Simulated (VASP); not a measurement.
Data:

```yaml
crystal:
  lattice:
    - [0.00000, 2.31746, 2.31746]
    - [2.31746, 0.00000, 2.31746]
    - [2.31746, 2.31746, 0.00000]
  atoms:
    - { symbol: Li, position: [0.25000, 0.25000, 0.25000] }
    - { symbol: Li, position: [0.75000, 0.75000, 0.75000] }
    - { symbol: O, position: [0.00000, 0.00000, 0.00000] }
```

These are revTPSS meta-GGA, VASP's PBE PAW potentials (set 64) (plane waves; VASP 6.6.1) values and carry that method's errors. Settings: 520 eV cut-off, 8×8×8 Γ-centred mesh, Gaussian smearing of 0.050 eV, potentials Li_sv O.

The job: Li₂O (antifluorite), 3 atoms, revTPSS, static run, 520 eV, 8×8×8 Γ-centred mesh. Roughly how much core time does it take on a busy server core?

About 2 core-minutes (one run on a shared machine, a rough figure). It had 29 irreducible k-points, 10 bands, up to 692 plane waves and 45 electronic steps.

The compound is Li2O in the antifluorite structure. This cell is one point of a volume scan, at 1.03 of the reference volume.
